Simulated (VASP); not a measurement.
Calculation: PBE GGA, VASP's PBE PAW potentials (set 64) (plane waves; VASP 6.6.1).

VASP ran on this input.

**POSCAR**
```
Mg2Si
6.350
  0.0000000000   0.5000000000   0.5000000000
  0.5000000000   0.0000000000   0.5000000000
  0.5000000000   0.5000000000   0.0000000000
Mg Si
2 1
Cart
  0.2500000000   0.2500000000   0.2500000000
  0.7500000000   0.7500000000   0.7500000000
  0.0000000000   0.0000000000   0.0000000000
```

### KPOINTS
```
Automatic mesh
0
Gamma
7 7 7
0 0 0
```

INCAR:
```
# general
SYSTEM  =  Mg2Si
PREC    =  Accurate
ENCUT   =  400   # plane-wave cut-off (eV)
LREAL   =  .FALSE.   # projection in real space or not
LASPH   =  .TRUE.   # aspherical one-centre terms

# electronic loop
EDIFF   =  1E-6
NELM    =  100
ALGO    =  Damped

# smearing
ISMEAR  =  0
SIGMA   =  0.05   # width (eV)

# functional
GGA     =  PE   # PBE

# ions
ISIF    =  2   # forces and stress, cell fixed

# output
LWAVE   =  .FALSE.
LCHARG  =  .FALSE.
```

POTCAR, in this order: Mg Si (PBE.64 set). Program: vasp_std.

The run wrote:

OSZICAR:
```
       N       E                     dE             d eps       ncg     rms           ort
DAV:   1     0.163741980693E+02    0.16374E+02   -0.25229E+03   160   0.656E+02
DAV:   2    -0.343125619528E+01   -0.19805E+02   -0.19684E+02   160   0.106E+02
DAV:   3    -0.763357726598E+01   -0.42023E+01   -0.39071E+01   160   0.429E+01
DAV:   4    -0.888983753274E+01   -0.12563E+01   -0.12199E+01   160   0.240E+01
DAV:   5    -0.927095215940E+01   -0.38111E+00   -0.38099E+00   160   0.122E+01
SDA:   6    -0.823894180191E+01    0.10320E+01   -0.76637E+00   160   0.192E+01   0.000E+00
DMP:   7    -0.874704022474E+01   -0.50810E+00   -0.21179E+00   160   0.282E+00   0.648E+00
DMP:   8    -0.884418188029E+01   -0.97142E-01   -0.39235E-01   160   0.116E+00  -0.458E-01
DMP:   9    -0.886891966056E+01   -0.24738E-01   -0.38983E-01   160   0.897E-01   0.204E-01
DMP:  10    -0.889534426054E+01   -0.26425E-01   -0.13023E-01   160   0.204E-01   0.317E-01
DMP:  11    -0.890254641862E+01   -0.72022E-02   -0.41062E-02   160   0.883E-02   0.375E-02
DMP:  12    -0.890595581190E+01   -0.34094E-02   -0.30169E-02   160   0.597E-02   0.411E-02
DMP:  13    -0.890790556336E+01   -0.19498E-02   -0.85846E-03   160   0.125E-02   0.235E-02
DMP:  14    -0.890834184265E+01   -0.43628E-03   -0.14903E-03   160   0.358E-03   0.368E-04
DMP:  15    -0.890841939921E+01   -0.77557E-04   -0.11694E-03   160   0.286E-03   0.155E-04
DMP:  16    -0.890849868722E+01   -0.79288E-04   -0.47027E-04   160   0.784E-04   0.103E-03
DMP:  17    -0.890852370428E+01   -0.25017E-04   -0.74019E-05   160   0.164E-04   0.547E-05
DMP:  18    -0.890852684759E+01   -0.31433E-05   -0.52800E-05   160   0.146E-04  -0.364E-05
DMP:  19    -0.890853054426E+01   -0.36967E-05   -0.31541E-05   160   0.578E-05   0.551E-05
DMP:  20    -0.890853238195E+01   -0.18377E-05   -0.75851E-06   160   0.121E-05   0.179E-05
DMP:  21    -0.890853274108E+01   -0.35913E-06   -0.32935E-06   160   0.774E-06   0.129E-06
   1 F= -.89085327E+01 E0= -.89085327E+01  d E =-.827910E-08
```

OUTCAR:
```
------------------------ aborting loop because EDIFF is reached ----------------------------------------
  FORCE on cell =-STRESS in cart. coord.  units (eV):
  Direction    XX          YY          ZZ          XY          YZ          ZX
  --------------------------------------------------------------------------------------
  Total        0.0994338      0.0994338      0.0994338      0.0000000      0.0000000     -0.0000000
  in kB        2.4887634      2.4887634      2.4887634      0.0000000      0.0000000     -0.0000000
  external PRESSURE =       2.4887634 kB  Pullay stress =       0.0000000 kB
  volume of cell :       64.01
      direct lattice vectors                 reciprocal lattice vectors
     0.000000000  3.175000000  3.175000000    -0.157480315  0.157480315  0.157480315
     3.175000000  0.000000000  3.175000000     0.157480315 -0.157480315  0.157480315
     3.175000000  3.175000000  0.000000000     0.157480315  0.157480315 -0.157480315
  FREE ENERGIE OF THE ION-ELECTRON SYSTEM (eV)
  ---------------------------------------------------
  free  energy   TOTEN  =        -8.9085327411 eV

  energy  without entropy=       -8.9085327328  energy(sigma->0) =       -8.90853274
```
(Selected blocks of OUTCAR.)

The compound is Mg2Si in the antifluorite structure. The cell was not relaxed at this level. The run is one of a series of settings (ALGO = Damped against the base run), some of them coarse on purpose.
